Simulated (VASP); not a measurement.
These are r2SCAN meta-GGA, VASP's PBE PAW potentials (set 64) (plane waves; VASP) values and carry that method's errors.

Input for VASP

File POSCAR:
```
SrSe
1
    0.0000000000     3.1394899346     3.1394899346
    3.1394899346     0.0000000000     3.1394899346
    3.1394899346     3.1394899346     0.0000000000
Sr Se
1 1
Direct
  0.0000000000   0.0000000000   0.0000000000
  0.5000000000   0.5000000000   0.5000000000
```

KPOINTS:
```
kpoints
0
G
  8 8 8
0 0 0
```

**KPOINTS_OPT**
```
k-points along high-symmetry lines
10
Line-mode
Reciprocal
  0.000000   0.000000   0.000000 ! GAMMA
  0.500000   0.000000   0.500000 ! X

  0.500000   0.000000   0.500000 ! X
  0.625000   0.250000   0.625000 ! U

  0.375000   0.375000   0.750000 ! K
  0.000000   0.000000   0.000000 ! GAMMA

  0.000000   0.000000   0.000000 ! GAMMA
  0.500000   0.500000   0.500000 ! L

  0.500000   0.500000   0.500000 ! L
  0.500000   0.250000   0.750000 ! W

  0.500000   0.250000   0.750000 ! W
  0.500000   0.000000   0.500000 ! X
```

INCAR:
```
ALGO=Normal
EDIFF=1E-7
ENCUT=520
ISIF=2
ISMEAR=-5
LASPH=.TRUE.
LCHARG=.FALSE.
LMAXMIX=4
LMIXTAU=.TRUE.
LORBIT=11
LREAL=.FALSE.
LWAVE=.FALSE.
METAGGA=R2SCAN
NEDOS=601
NELM=100
PREC=Accurate
SYSTEM=SrSe
```

POTCAR, in this order: Sr_sv Se (PBE.64 set). Program: vasp_std.

The run wrote:

OSZICAR:
```
       N       E                     dE             d eps       ncg     rms          rms(c)
DAV:   1     0.458702570248E+02    0.45870E+02   -0.76853E+03   704   0.123E+03
DAV:   2    -0.337437480968E+02   -0.79614E+02   -0.73332E+02   860   0.217E+02
DAV:   3    -0.384188213469E+02   -0.46751E+01   -0.46398E+01  1008   0.478E+01
DAV:   4    -0.386194411889E+02   -0.20062E+00   -0.20022E+00  1076   0.869E+00
DAV:   5    -0.386219078812E+02   -0.24667E-02   -0.24664E-02   912   0.992E-01    0.133E+01
DAV:   6    -0.335450935466E+02    0.50768E+01   -0.19622E+00   852   0.910E+00    0.998E+00
DAV:   7    -0.348732571609E+02   -0.13282E+01   -0.11388E+00   996   0.942E+00    0.139E+00
DAV:   8    -0.344262309325E+02    0.44703E+00   -0.68249E-01  1008   0.706E+00    0.199E+00
DAV:   9    -0.336651077539E+02    0.76112E+00   -0.18282E-01   792   0.561E+00    0.178E+00
DAV:  10    -0.341298976278E+02   -0.46479E+00   -0.20210E-01   752   0.494E+00    0.943E-01
DAV:  11    -0.341269732062E+02    0.29244E-02   -0.46954E-02   772   0.232E+00    0.105E+00
DAV:  12    -0.341193232313E+02    0.76500E-02   -0.15750E-02   828   0.141E+00    0.629E-01
DAV:  13    -0.341594571217E+02   -0.40134E-01   -0.17376E-02   708   0.184E+00    0.250E-01
DAV:  14    -0.341522567005E+02    0.72004E-02   -0.55792E-03   728   0.999E-01    0.375E-01
DAV:  15    -0.341603119420E+02   -0.80552E-02   -0.37186E-03   724   0.772E-01    0.382E-01
DAV:  16    -0.341604294872E+02   -0.11755E-03   -0.37292E-04  1004   0.149E-01    0.247E-01
DAV:  17    -0.341602801665E+02    0.14932E-03   -0.21469E-05   860   0.544E-02    0.184E-01
DAV:  18    -0.341605583980E+02   -0.27823E-03   -0.34263E-05   864   0.522E-02    0.182E-01
DAV:  19    -0.341609783859E+02   -0.41999E-03   -0.43525E-04   720   0.229E-01    0.640E-02
DAV:  20    -0.341610493176E+02   -0.70932E-04   -0.88658E-05  1068   0.718E-02    0.898E-03
DAV:  21    -0.341610610775E+02   -0.11760E-04   -0.69421E-06   840   0.311E-02    0.226E-02
DAV:  22    -0.341610582642E+02    0.28133E-05   -0.17142E-06   796   0.173E-02    0.853E-03
DAV:  23    -0.341610644496E+02   -0.61854E-05   -0.50345E-06   764   0.237E-02    0.162E-03
DAV:  24    -0.341610639569E+02    0.49268E-06   -0.33381E-07   852   0.662E-03    0.304E-04
DAV:  25    -0.341610641064E+02   -0.14956E-06   -0.61960E-08   556   0.302E-03    0.867E-04
DAV:  26    -0.341610639180E+02    0.18843E-06   -0.28205E-08   456   0.139E-03    0.158E-03
DAV:  27    -0.341610640780E+02   -0.15996E-06   -0.15728E-08   428   0.155E-03    0.559E-04
DAV:  28    -0.341610639746E+02    0.10337E-06   -0.59526E-09   420   0.628E-04    0.190E-04
DAV:  29    -0.341610640106E+02   -0.36003E-07   -0.27298E-09   412   0.478E-04
   1 F= -.34161064E+02 E0= -.34161064E+02  d E =0.000000E+00
       N       E                     dE             ncg
       N       E                     dE             ncg
       N       E                     dE             ncg
```

File OUTCAR:
```
------------------------ aborting loop because EDIFF is reached ----------------------------------------
  FORCE on cell =-STRESS in cart. coord.  units (eV):
  Direction    XX          YY          ZZ          XY          YZ          ZX
  --------------------------------------------------------------------------------------
  Total        0.0017427      0.0017427      0.0017427      0.0000000     -0.0000000      0.0000000
  in kB        0.0451162      0.0451162      0.0451162      0.0000000     -0.0000000      0.0000000
  external PRESSURE =       0.0451162 kB  Pullay stress =       0.0000000 kB
  volume of cell :       61.89
      direct lattice vectors                 reciprocal lattice vectors
     0.000000000  3.139489935  3.139489935    -0.159261539  0.159261539  0.159261539
     3.139489935  0.000000000  3.139489935     0.159261539 -0.159261539  0.159261539
     3.139489935  3.139489935  0.000000000     0.159261539  0.159261539 -0.159261539
 POSITION                                       TOTAL-FORCE (eV/Angst)
 -----------------------------------------------------------------------------------
      0.00000      0.00000      0.00000         0.000000      0.000000      0.000000
      3.13949      3.13949      3.13949        -0.000000     -0.000000     -0.000000
 -----------------------------------------------------------------------------------
    total drift:                                0.000000      0.000000      0.000000
  FREE ENERGIE OF THE ION-ELECTRON SYSTEM (eV)
  ---------------------------------------------------
  free  energy   TOTEN  =       -34.1610640106 eV

  energy  without entropy=      -34.1610640106  energy(sigma->0) =      -34.16106401

 total charge

# of ion       s       p       d       tot
------------------------------------------
    1        2.007   5.871   0.177   8.054
    2        1.426   2.528   0.003   3.956
--------------------------------------------------
tot          3.432   8.398   0.180  12.010
```
(Selected blocks of OUTCAR.)

The compound is SrSe in the rock salt structure. It was relaxed first.
